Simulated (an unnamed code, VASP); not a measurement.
**ZnF2 (1T-ZnF2, 1 layer): VASP beside the unnamed code**

One calculation is typed for both programs; each brings its own data sets. How far apart do they land? Of the first pair: The structure shown is the start of the unnamed-code relaxation below; VASP solves that cell, so the two are compared at the walk's first step.

Method: plane waves, with VASP 6.6.1 beside it; PBE, in the unnamed code.

## Step 1: The structure

The cell holds 3 atoms: 2 F and 1 Zn. Cell: a = 2.439 Å, b = 2.439 Å, c = 19.075 Å, α = 90.0°, β = 90.0°, γ = 120.0°. Vacuum lies along c.

## Step 2: unnamed code: relaxation, PBE

The unnamed code runs on its default PAW (the set named soft_2) files.

The two programs are compared at the cell with which this relaxation starts, whose forces are those of its first step.

Input file input.yaml:

```yaml
crystal:
  lattice:
    - [2.438894, 0.0, 0.0]
    - [-1.219447, 2.1121441611, 0.0]
    - [0.0, 0.0, 19.0748651544]
  atoms:
    - { symbol: F, position: [0.6666666667, 0.3333333333, 0.4456125866] }
    - { symbol: Zn, position: [0.0, 0.0, 0.5] }
    - { symbol: F, position: [0.3333333333, 0.6666666667, 0.5543874134] }
kpoints:
  mp_grid: { grid: [12, 12, 1] }
hamiltonian:
  xc: pbe
scf:
  occupations: { method: fermi_dirac, width: 0.05 }
  convergence: { dr2_threshold: 1.0e-08 }
efield:
  axis: 3
  dipole_correction: true
  ramp_position: 0.97
  ramp_width: 0.04
relax:
  f_tol: 0.01
  cell: { fix: [c, alpha, beta] }
output:
  write_potential: true
  write_density: true
  volumetric_format: npy
```

Started as:

```sh
> dft run input.yaml --threads 2 --pin off --max-ram 4096MiB --backend cpu --events-out ev --progress --plain --runs-dir out
```

Numbers of over 12 decimals in the logs are rounded to 6 here.

The log of the run:

```text
Warning: relax.cell: scf.convergence.dr2_threshold = 1e-8 eV is looser than the 3e-10 eV advised for a relaxation that steers and ends on the stress (1e-10 eV for each atom of the cell: 3). What an SCF threshold leaves in a stress goes as its square root, and in the free energy as the threshold itself, and one threshold admits the most on a small cell: [figures from the program's tests cut] Set scf.convergence.dr2_threshold to 3e-10 eV or tighter. The threshold is an SCF's pass mark: one that does not reach it within its budget of iterations ends unconverged, or closes short of it on a stop that the run arms, and scf.convergence.dr2_threshold's page says what that costs each kind of run
Engine: dft, aarch64-unknown-linux-gnu
Pseudopotentials: kind: paw
Pseudopotential: F, paw, valence charge 7, recommended cutoff 420 eV (normal), F.paw
Pseudopotential: Zn, paw, valence charge 12, recommended cutoff 420 eV (normal), Zn.paw
Functional definition: PBE
  parameter kappa = 0.804
  parameter beta = 0.066725
  exchange = pbe_x(kappa = kappa, mu = beta*pi^2/3)
  correlation = pbe_c(beta = beta)
Crystal: 3 atoms, lattice volume = 98.260 Å³
Basis set: ecut = 420 eV, 1869 PW (Γ), exchange–correlation on 36×36×256 points (8 copies of the dense FFT grid, shifted against one another)
Bands: 17, of which v1, the nominal top of the filled ones, is band 13 counted from 1 (12 counted from 0)
Symmetry: 6 space group operations
k-points: 19 of 144 (time reversal used)
Non-local potential: F, projectors of the file, l = 0: 2, l = 1: 2, l = 2: 1
Non-local potential: Zn, projectors of the file, l = 0: 2, l = 1: 2, l = 2: 3, l = 3: 1
PAW form: soft (Blöchl's): semilocal exchange-correlation on the pseudo side does not see the compensation charge
PAW one-centre angular grid: F, 110 points (default); XC on 64 Gauss nodes
PAW one-centre angular grid: Zn, 590 points (default); XC on 64 Gauss nodes
Initial density: superposition of atomic densities (neutral atoms: chi_scale 0, normalization atom), corrected by the library's trained network
Initial wavefunctions: pseudopotential atomic-orbital guess
Functional: x = pbe(κ = 0.804, μ = 0.219515), c = pbe(β = 0.066725)
SCF iter   1: F=—  HF=-4931.090763 eV  |F-HF|=—  |Δ(HF+E_count)|=         —  Δρ=2.88e-3  dr2=2.32e-2  ethr=1.77e-3  p=0.000 e·Å  D=6.50e-5 V/Å  ΔV_dip=-0.00 eV  dr2_dipole=2.60e-8  V_vac-E_F(+/−)=3.60/3.60 eV  ⟨swp⟩=8.2  Hψ=2280  notcnv=0
efield: sawtooth ramp at fractional position 0.9700 (set: `efield.ramp_position`, or a place that a band, a saddle search or an elastic batch's reference lends), width 0.0400; the density the first Hamiltonian is built on has a dipole p = 0.000 e·Å; the dipole correction subtracts the counter field D = 6.50e-5 V/Å, which shifts the + side's vacuum level by -0.00 eV against the − side's; the planar-averaged density in the ramp window peaks in size at 1.0e-5 e/Å³
preconditioner: auto → none  [insulator: Δε(μ)=5.886 eV  Ē_g=18.665 eV  σ=0.050 eV  W_gap=1.00  n_scr=12 (ndim 8)  ℏωp=19.1 eV  f_vac=0.755  D(μ)=0.00/eV (n_scr^D=0)  ε∞_Penn≈2.0]
SCF iter   2: F=—  HF=-4931.082182 eV  |F-HF|=—  |Δ(HF+E_count)|=   8.58e-3  Δρ=1.62e-3  dr2=2.18e-3  ethr=8.92e-5  p=-0.000 e·Å  D=-8.97e-5 V/Å  ΔV_dip=0.00 eV  dr2_dipole=4.39e-8  V_vac-E_F(+/−)=4.13/4.12 eV  ⟨swp⟩=3.6  Hψ=898  notcnv=0
SCF iter   3: F=—  HF=-4931.082175 eV  |F-HF|=—  |Δ(HF+E_count)|=   7.07e-6  Δρ=5.02e-4  dr2=3.72e-4  ethr=8.37e-6  p=0.000 e·Å  D=1.08e-4 V/Å  ΔV_dip=-0.00 eV  dr2_dipole=2.52e-8  V_vac-E_F(+/−)=4.23/4.23 eV  ⟨swp⟩=3.4  Hψ=757  notcnv=0
SCF iter   4: F=—  HF=-4931.082534 eV  |F-HF|=—  |Δ(HF+E_count)|=   3.60e-4  Δρ=3.99e-4  dr2=9.47e-5  ethr=1.43e-6  p=-0.000 e·Å  D=-5.75e-5 V/Å  ΔV_dip=0.00 eV  dr2_dipole=1.64e-8  V_vac-E_F(+/−)=4.35/4.35 eV  ⟨swp⟩=3.4  Hψ=806  notcnv=0
SCF iter   5: F=—  HF=-4931.082834 eV  |F-HF|=—  |Δ(HF+E_count)|=   3.00e-4  Δρ=2.76e-5  dr2=3.02e-7  ethr=3.64e-7  p=0.000 e·Å  D=4.23e-5 V/Å  ΔV_dip=-0.00 eV  dr2_dipole=3.24e-9  V_vac-E_F(+/−)=4.42/4.42 eV  ⟨swp⟩=3.7  Hψ=785  notcnv=0
SCF iter   6: F=—  HF=-4931.082832 eV  |F-HF|=—  |Δ(HF+E_count)|=   2.21e-6  Δρ=9.99e-6  dr2=7.90e-8  ethr=1.16e-9  p=-0.000 e·Å  D=-1.48e-5 V/Å  ΔV_dip=0.00 eV  dr2_dipole=2.04e-9  V_vac-E_F(+/−)=4.42/4.42 eV  ⟨swp⟩=3.2  Hψ=783  notcnv=0
SCF iter   7: F=—  HF=-4931.082833 eV  |F-HF|=—  |Δ(HF+E_count)|=   4.71e-7  Δρ=4.84e-6  dr2=2.47e-8  ethr=3.04e-10  p=0.000 e·Å  D=3.60e-5 V/Å  ΔV_dip=-0.00 eV  dr2_dipole=2.18e-9  V_vac-E_F(+/−)=4.41/4.42 eV  ⟨swp⟩=3.3  Hψ=751  notcnv=0
[...]
iter 1 solved again at ethr=1.04e-6 eV; its pass at ethr=3.10e-3 eV (dr2=2.71e-4 eV) is discarded
SCF iter   1: F=—  HF=-4936.892136 eV  |F-HF|=—  |Δ(HF+E_count)|=         —  Δρ=5.86e-5  dr2=1.61e-7  ethr=1.04e-6  p=0.000 e·Å  D=1.57e-5 V/Å  ΔV_dip=-0.00 eV  dr2_dipole=4.65e-12  V_vac-E_F(+/−)=6.71/6.71 eV  ⟨swp⟩=3.0  Hψ=2872  notcnv=0
efield: sawtooth ramp at fractional position 0.9700 (set: `efield.ramp_position`, or a place that a band, a saddle search or an elastic batch's reference lends), width 0.0400; the density the first Hamiltonian is built on has a dipole p = 0.000 e·Å; the dipole correction subtracts the counter field D = 1.57e-5 V/Å, which shifts the + side's vacuum level by -0.00 eV against the − side's; the planar-averaged density in the ramp window peaks in size at 6.1e-6 e/Å³
eigensolver tolerance schedule: the retry pair's looser diagonalisation over-reported the residual by 1679.91 of it (diagonalisation noise at 1.30 of the residual, at the tolerance the schedule requests for it); recorded, not acted on — ethr = c·dr2/N_el stays at c = 1.0e-1
preconditioner: auto → none  [insulator: Δε(μ)=4.542 eV  Ē_g=15.151 eV  σ=0.050 eV  W_gap=1.00  n_scr=12 (ndim 8)  ℏωp=14.7 eV  f_vac=0.765  D(μ)=0.00/eV (n_scr^D=0)  ε∞_Penn≈1.9]
SCF iter   2: F=—  HF=-4936.892445 eV  |F-HF|=—  |Δ(HF+E_count)|=   3.10e-4  Δρ=2.94e-5  dr2=6.28e-8  ethr=6.21e-10  p=0.000 e·Å  D=1.41e-5 V/Å  ΔV_dip=-0.00 eV  dr2_dipole=4.57e-12  V_vac-E_F(+/−)=6.71/6.71 eV  ⟨swp⟩=3.2  Hψ=835  notcnv=0
SCF iter   3: F=—  HF=-4936.892662 eV  |F-HF|=—  |Δ(HF+E_count)|=   2.16e-4  Δρ=1.06e-5  dr2=1.53e-8  ethr=2.42e-10  p=0.000 e·Å  D=1.63e-5 V/Å  ΔV_dip=-0.00 eV  dr2_dipole=1.12e-11  V_vac-E_F(+/−)=6.71/6.71 eV  ⟨swp⟩=2.6  Hψ=576  notcnv=0
iter 4 met the thresholds in force, and the SCF goes on: an eigenvalue changes by 7.87 meV, over its tolerance of 3.16 meV (output.eigenvalues, Limitations)
SCF iter   4: F=-4936.892725 eV  HF=-4936.892724 eV  |F-HF|=1.22e-6  |Δ(HF+E_count)|=   6.22e-5  Δρ=8.51e-7  dr2=4.00e-10  ethr=3.85e-11  p=0.000 e·Å  D=1.44e-5 V/Å  ΔV_dip=-0.00 eV  dr2_dipole=2.38e-12  V_vac-E_F(+/−)=6.71/6.71 eV  ⟨swp⟩=14.6  Hψ=2896  notcnv=0
iter 5 met the thresholds in force, and the SCF goes on: an eigenvalue changes by 6.39 meV, over its tolerance of 3.16 meV (output.eigenvalues, Limitations)
SCF iter   5: F=-4936.892725 eV  HF=-4936.892724 eV  |F-HF|=5.61e-7  |Δ(HF+E_count)|=   6.59e-7  Δρ=4.11e-7  dr2=9.66e-11  ethr=1.54e-12  p=0.000 e·Å  D=1.55e-5 V/Å  ΔV_dip=-0.00 eV  dr2_dipole=2.07e-12  V_vac-E_F(+/−)=6.71/6.71 eV  ⟨swp⟩=7.1  Hψ=2322  notcnv=0
Mixer restart at iter 5: flushing history
SCF iter   6: F=-4936.892725 eV  HF=-4936.892725 eV  |F-HF|=4.54e-10  |Δ(HF+E_count)|=   5.61e-7  Δρ=5.89e-7  dr2=4.65e-10  ethr=1.00e-12  p=0.000 e·Å  D=1.34e-5 V/Å  ΔV_dip=-0.00 eV  dr2_dipole=1.74e-11  V_vac-E_F(+/−)=6.71/6.71 eV  ⟨swp⟩=7.6  Hψ=2296  notcnv=0
SCF 17 converged in 6 iterations: F = -4936.892725 eV  dr2 = 4.65e-10
relax step  17: F+E_penalty+E_count = -4936.89272499 eV  Δ(F+E_penalty+E_count) = -4.984e-4 eV  max|allowed force component| = 1.486e-4 eV/Å  Δτ_max = 0.0000 Å  P = +0.003 GPa  Ω = 166.635 Å³  fix = [c, alpha, beta]  reactions: c -0.000 GPa  stress off target by 4.35e-3 GPa on what of the cell is left free  SCF on the basis re-selected at this cell (its energy is not comparable with the rows above)  (6 SCF iters)
basis re-selected at this cell: Δ(F+E_penalty+E_count) = -4.984e-4 eV, ΔP = +0.001 GPa vs the last step (what re-selecting the basis moved, of the pressure what is left beyond the Pulay correction that the steps carried, after the strain that the cell walked since its last selection, with what the two solves' SCF thresholds leave and, on support functions, any second-order correction that the steps lacked; it is no m [...]
WARN: The output density's exchange-correlation potential varies sharply where the density is thin. Do not read a vacuum level from v_tot or v_xc, or from such a field of the output density. On a cell that repeats whose density bears no net charge and no dipole along the vacuum's axis use v_es (v_loc + v_h of the components); under efield.dipole_correction with no amplitude use v_es + v_field, which holds any externa [...]
SCF converged after 6 iterations
an eigenvalue changed by more than its tolerance at an iteration that met the thresholds in force, so the SCF went on 2 times, its first undamped step at iteration 5: the last check found none over its tolerance
Free energy (F): -4936.892725 eV
Harris-Foulkes:  -4936.892725 eV  (|F-HF|=4.54e-10)
Internal energy: -4936.892725 eV  (E = F + TS)
E sigma→0 (E₀):  -4936.892725 eV
Fermi energy:    -4.143199 eV
Dipole field:    D = 0.000020 V/Å  (p = 0.000018 e·Å, saw-weighted, corrected)
Work function:   Φ+ = 6.7059 eV   Φ− = 6.7063 eV
Levels:          The Fermi level and band energies are counted from a zero that moves with the ramp; work functions are not
--- Per-component energies (eV) ---
  E_band       = -303.664780
  E_kinetic    = 542.290583
  E_local      = -18813.645725  (includes V_loc(G=0)·N_el)
  E_nonlocal   = 771.068180
  E_hartree    = 8997.163197
  E_xc         = -293.968762
  E_vxc        = -252.977671  (∫ρ·V_xc dr)
  E_paw        = -2238.087469  (= ΣΔE_a)
  E_vpaw       = -544.730578  (= ΣTr[D̂ρ^β])
  E_aug_tail   = 0.003720  (compensation charges beyond the density's cutoff)
  E_efield     = 0.000000  (sawtooth field / dipole correction)
  E_vefield    = -0.000097  (∫n·V_field dr)
  E_ewald      = 6098.283551
  E_smearing   = -0.000000  (= −TS)
  E_closure    = 0.000000  (closes the sum)
  Σ components = -4936.892725   (vs F -4936.892725, Δ=0.00e0)
--- Forces (eV/Å), atoms counted from 1 ---
  atom   1  F      0.00000000    -0.00000000     0.00015110
  atom   2  Zn     0.00000000    -0.00000000    -0.00008292
  atom   3  F      0.00000000     0.00000000    -0.00006076
  max |Σ_I F_I| component: 7.42e-6 eV/Å
--- Stress (GPa, compression-positive) ---
        0.004349       0.000000      -0.000000
        0.000000       0.004349       0.000000
       -0.000000       0.000000      -0.000357
  P = ⅓ Tr σ = 0.0028 GPa (0.028 kbar)
--- Band table (eV; the first three rows and the last of 19) ---
  k-point 0: bands = [... 9 lower, -7.9464, -7.6487, -6.4915, -6.4915, -1.9495, 1.3248, 2.4017, 3.0219]
  k-point 1: bands = [... 9 lower, -7.8825, -7.6005, -6.6060, -6.5100, -1.7069, 1.4941, 2.5323, 3.1764]
  k-point 2: bands = [... 9 lower, -7.9099, -7.4977, -6.8816, -6.5462, -1.0618, 1.9621, 2.9205, 3.6233]
  k-point 18: bands = [... 9 lower, -8.3828, -8.3828, -6.8082, -6.8082, 2.4085, 5.9368, 5.9369, 5.9398]
--- Relaxed structure (13 steps of the walk, 13 accepted, 4 SCFs on fresh bases) ---
  F+E_penalty+E_count = -4936.89272499 eV   max|allowed force component| = 1.486e-4 eV/Å   (the final SCF, on the basis selected at the relaxed cell)
  cell:  # Å, volume = 166.6346 Å³
    - [3.176044, 2.7280027218573127e-17, 0]
    - [-1.588022, 2.750535, 0]
    - [0, 0, 19.0748651544]
  atoms:
    - { symbol: F, position: [0.666667, 0.333333, 0.448697] }
    - { symbol: Zn, position: [0, 0, 0.500000] }
    - { symbol: F, position: [0.333333, 0.666667, 0.551303] }
```

Elapsed: 40 s, on 2 threads of Arm Neoverse V2, shared host; peak memory 0.39 GiB.

## Step 3: VASP: single point, PBE, start cell, pair 1

The same cell, functional, mesh and smearing now go to VASP, with its own data sets.

Lines of VASP's logs that name or quote its potential files are left out.

Input file INCAR:

```
SYSTEM = ZnF2
PREC = Accurate
ENCUT = 520
EDIFF = 1E-06
NELM = 120
ISMEAR = -1
SIGMA = 0.05
LREAL = .FALSE.
ALGO = Normal
GGA = PE
NBANDS = 19
LORBIT = 11
LWAVE = .FALSE.
LCHARG = .FALSE.
ISIF = 2
LDIPOL = .TRUE.
IDIPOL = 3
DIPOL = 0.5 0.5 0.5
LVHAR = .TRUE.
LASPH = .TRUE.
GGA_COMPAT = .FALSE.
EFERMI = MIDGAP
NELMDL = -8
```

Input file POSCAR:

```
ZnF2
1.0
    2.4388940000      0.0000000000      0.0000000000
   -1.2194470000      2.1121440000      0.0000000000
    0.0000000000      0.0000000000     19.0748650000
F Zn
2 1
Direct
    0.6666666667      0.3333333333      0.4456125902
    0.3333333333      0.6666666667      0.5543874098
    0.0000000000      0.0000000000      0.5000000262
```

Input file KPOINTS:

```
Automatic mesh
0
Gamma
12 12 1
0 0 0
```

Potentials, in the order of the species: F and Zn (PBE family, release 64).

Started as:

```sh
> mpirun -np 1 vasp_std
```

The log of the run:

```text
[banner, memory and clock lines left out]
running    1 mpi-ranks, on    1 nodes
 distrk:  each k-point on    1 cores,    1 groups
 distr:  one band on    1 cores,    1 groups

 POSCAR found type information on POSCAR F Zn
 POSCAR found :  2 types and       3 ions
 LDA part: xc-table for (Slater+PW92), standard interpolation
 POSCAR, INCAR and KPOINTS ok, starting setup
 FFT: planning ... GRIDC
 FFT: planning ... GRID_SOFT
 FFT: planning ... GRID
 WAVECAR not read
 entering main loop
       N       E                     dE             d eps       ncg     rms          rms(c)
DAV:   1     0.280483036199E+03    0.28048E+03   -0.12907E+04   722   0.135E+03
DAV:   2     0.189749779613E+02   -0.26151E+03   -0.24426E+03   902   0.351E+02
DAV:   3    -0.649992820171E+01   -0.25475E+02   -0.25423E+02   875   0.135E+02
DAV:   4    -0.687394025748E+01   -0.37401E+00   -0.37388E+00   908   0.181E+01
DAV:   5    -0.687689790205E+01   -0.29576E-02   -0.29575E-02   838   0.139E+00
DAV:   6    -0.687694136145E+01   -0.43459E-04   -0.43459E-04   957   0.158E-01
DAV:   7    -0.687694217453E+01   -0.81308E-06   -0.81310E-06   840   0.182E-02
DAV:   8    -0.687694219106E+01   -0.16531E-07   -0.16423E-07   706   0.259E-03    0.306E+01
DAV:   9    -0.529551758623E+01    0.15814E+01   -0.41896E+00  1164   0.345E+01    0.205E+01
DAV:  10    -0.534904386649E+01   -0.53526E-01   -0.17823E+00   836   0.124E+01    0.234E+00
DAV:  11    -0.528059693874E+01    0.68447E-01   -0.30591E-01   830   0.497E+00    0.410E-01
DAV:  12    -0.528129976255E+01   -0.70282E-03   -0.15884E-02   801   0.365E+00    0.987E-02
DAV:  13    -0.528144649481E+01   -0.14673E-03   -0.25464E-03   844   0.833E-01    0.575E-02
DAV:  14    -0.528149310496E+01   -0.46610E-04   -0.21320E-04   789   0.143E-01    0.709E-03
DAV:  15    -0.528150143218E+01   -0.83272E-05   -0.61127E-06   999   0.542E-02    0.249E-03
DAV:  16    -0.528151625938E+01   -0.14827E-04   -0.12519E-06   652   0.109E-02    0.937E-04
DAV:  17    -0.528152803591E+01   -0.11777E-04   -0.19852E-07   658   0.140E-02    0.965E-04
DAV:  18    -0.528153914623E+01   -0.11110E-04   -0.37939E-07   649   0.818E-03    0.131E-03
DAV:  19    -0.528154073264E+01   -0.15864E-05   -0.66478E-08   660   0.482E-03    0.558E-04
DAV:  20    -0.528154186389E+01   -0.11313E-05   -0.15989E-07   641   0.535E-03    0.973E-04
DAV:  21    -0.528154209027E+01   -0.22637E-06   -0.36721E-08   701   0.359E-03
   1 F= -.52815421E+01 E0= -.52815421E+01  d E =0.000000E+00
```

Hardware: 1 MPI rank of AMD EPYC 9R14 (Zen 4), shared host.

(Continued in part 2 of 2.)

[Lines on the potential files, build, host, timing and source positions are cut from VASP's logs without a mark.]

[Logs are printed without paths, hosts, clocks, repeated set-up lines and the standing remarks that a program may print on its own settings, such as how far it seeks lower states.]

[Hosts, paths, dates, database ids (printed as entryN), source tags and the programs' standing remarks are cut or masked in the printed files.]

[VASP runs that did not converge can be left out without a line of their own.]
